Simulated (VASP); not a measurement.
**A VASP 6.6.1 single-point calculation on SiPbO₃**

INCAR

```
ISIF = 2
NSW = 0
LREAL = .FALSE.
LASPH = .TRUE.
ISMEAR = 1
NBANDS = 26
EDIFF = 1E-7
IBRION = -1
ENCUT = 520
PREC = Accurate
LCHARG = .FALSE.
NELM = 120
LWAVE = .FALSE.
SIGMA = 0.2
GGA = CA
```

KPOINTS

```
KPOINTS created by Atomic Simulation Environment
0
Gamma
8 8 8
0 0 0
```

POSCAR

```
Pb Si O
 1.0000000000000000
     3.7101437655615772   -0.0000000000000000    0.0000000000000000
    -0.0000000000000000    3.7101437655615772   -0.0000000000000000
     0.0000000000000000   -0.0000000000000000    3.7101437655615772
 Pb  Si  O
   1   1   3
Cartesian
 -0.0000000000000000  0.0000000000000000  0.0000000000000000
  1.8550718827807886  1.8550718827807886  1.8550718827807886
  1.8550718827807886  1.8550718827807886 -0.0000000000000000
  1.8550718827807886 -0.0000000000000000  1.8550718827807886
 -0.0000000000000000  1.8550718827807886  1.8550718827807886
```

The recommended LDA PAW datasets give the neutral cell 36 valence electrons.

Command

```
mpirun -np 1 vasp_std
```

OSZICAR

```
N       E                     dE             d eps       ncg     rms          rms(c)
DAV:   1     0.358904407721E+03    0.35890E+03   -0.18244E+04  1836   0.161E+03
DAV:   2    -0.887039433482E+01   -0.36777E+03   -0.34562E+03  2050   0.431E+02
DAV:   3    -0.405657657348E+02   -0.31695E+02   -0.31311E+02  2290   0.136E+02
DAV:   4    -0.414401440419E+02   -0.87438E+00   -0.87146E+00  2302   0.227E+01
DAV:   5    -0.414622921924E+02   -0.22148E-01   -0.22143E-01  2458   0.377E+00    0.135E+01
DAV:   6    -0.372464275309E+02    0.42159E+01   -0.13541E+01  2578   0.307E+01    0.532E+00
DAV:   7    -0.372310047361E+02    0.15423E-01   -0.79614E-01  1982   0.537E+00    0.239E+00
DAV:   8    -0.371872619341E+02    0.43743E-01   -0.83751E-02  2316   0.253E+00    0.575E-01
DAV:   9    -0.371814858000E+02    0.57761E-02   -0.10289E-02  3004   0.114E+00    0.220E-01
DAV:  10    -0.371814926276E+02   -0.68276E-05   -0.14251E-03  2056   0.260E-01    0.722E-02
DAV:  11    -0.371815016023E+02   -0.89746E-05   -0.10009E-04  2612   0.944E-02    0.102E-02
DAV:  12    -0.371815010739E+02    0.52832E-06   -0.36907E-06  2188   0.150E-02    0.538E-03
DAV:  13    -0.371815009831E+02    0.90805E-07   -0.58214E-07  2248   0.697E-03
   1 F= -.37181501E+02 E0= -.37181778E+02  d E =0.831571E-03
```

From OUTCAR

```
k-points           NKPTS =     35   k-points in BZ     NKDIM =     35   number of bands    NBANDS=     26

   NELECT =      36.0000    total number of electrons

   dimension x,y,z NGX =    28 NGY =   28 NGZ =   28
   dimension x,y,z NGXF=    56 NGYF=   56 NGZF=   56

  energy-cutoff  :      520.00
  volume of cell :       51.07
      direct lattice vectors                 reciprocal lattice vectors
     3.710143766  0.000000000  0.000000000     0.269531334  0.000000000  0.000000000
     0.000000000  3.710143766  0.000000000     0.000000000  0.269531334  0.000000000
     0.000000000  0.000000000  3.710143766     0.000000000  0.000000000  0.269531334

 k-points in reciprocal lattice and weights: KPOINTS created by Atomic Simulation Env
   0.00000000  0.00000000  0.00000000       0.002
   0.12500000  0.00000000  0.00000000       0.012
   0.25000000  0.00000000  0.00000000       0.012
   0.37500000  0.00000000  0.00000000       0.012
   0.50000000  0.00000000  0.00000000       0.006
   0.12500000  0.12500000  0.00000000       0.023
   0.25000000  0.12500000  0.00000000       0.047
   0.37500000  0.12500000  0.00000000       0.047
   ...

 E-fermi :   8.6999

 k-point     1 :       0.0000    0.0000    0.0000
  band No.  band energies     occupation
      1     -12.0906      2.00000
      2      -8.7865      2.00000
      3      -8.7865      2.00000
      4      -6.6300      2.00000
      5      -6.6300      2.00000
      6      -6.6300      2.00000
      7      -6.4252      2.00000
      8      -6.4252      2.00000
      9       0.7151      2.00000
     10       0.7151      2.00000
     11       0.7151      2.00000
     12       2.9019      2.00000
     13       6.2601      2.00000
     14       6.2601      2.00000
     15       6.2601      2.00000
     16       6.3323      2.00000
     17       6.3323      2.00000
     18       6.3323      2.00000
     19      10.1350     -0.00000
     20      17.4945      0.00000
     21      17.4945      0.00000
     22      17.4945      0.00000
     23      18.8996      0.00000
     24      18.8996      0.00000
     25      18.9050      0.00000
     26      19.0390      0.00000

 k-point     2 :       0.1250    0.0000    0.0000
  band No.  band energies     occupation
      1     -11.9912      2.00000
      2      -8.8978      2.00000
      3      -8.7470      2.00000
      4      -6.6497      2.00000
      5      -6.6497      2.00000
      6      -6.6289      2.00000
      7      -6.4777      2.00000
      8      -6.4402      2.00000
      9       0.5776      2.00000
     10       0.8203      2.00000
     11       0.8203      2.00000
     12       3.0075      2.00000
     13       6.0942      2.00000
     14       6.0942      2.00000
     15       6.2531      2.00000
     16       6.3039      2.00000
     17       6.3659      2.00000
     18       6.3659      2.00000
     19      10.6453     -0.00000
     20      16.1857      0.00000
     21      17.0360      0.00000
     22      17.0360      0.00000
     23      18.9088      0.00000
     24      19.3056      0.00000
     25      19.4991      0.00000
     26      19.4992      0.00000

 ...

  Total       -1.9561188     -1.9561188     -1.9561188      0.0000000     -0.0000000      0.0000000
  in kB      -61.3668156    -61.3668156    -61.3668156      0.0000000     -0.0000000      0.0000000
  external PRESSURE =     -61.3668156 kB  Pullay stress =       0.0000000 kB

 POSITION                                       TOTAL-FORCE (eV/Angst)
 -----------------------------------------------------------------------------------
      0.00000      0.00000      0.00000         0.000000      0.000000      0.000000
      1.85507      1.85507      1.85507         0.000000      0.000000      0.000000
      1.85507      1.85507      0.00000         0.000000      0.000000      0.000000
      1.85507      0.00000      1.85507         0.000000      0.000000      0.000000
      0.00000      1.85507      1.85507         0.000000      0.000000      0.000000
 -----------------------------------------------------------------------------------
    total drift:                                0.000000      0.000000      0.000000

  FREE ENERGIE OF THE ION-ELECTRON SYSTEM (eV)
  ---------------------------------------------------
  free  energy   TOTEN  =       -37.1815009831 eV

  energy  without entropy=      -37.1823325543  energy(sigma->0) =      -37.18177817
```

It converged. Results: gap between bands v and c on the k mesh 1.53 eV; least direct gap on the k mesh 3.07 eV; pressure -6.1 GPa. Band v is the last that the valence electrons fill when counted band by band, and c is the next.

On sound settings LDA gives a gap of 1.53 eV on its mesh and a pressure of -6.1 GPa for the intended cell.

The run took about 22 s on one core of a shared host (Intel Xeon Platinum 8488C) and held 0.17 GiB at most.
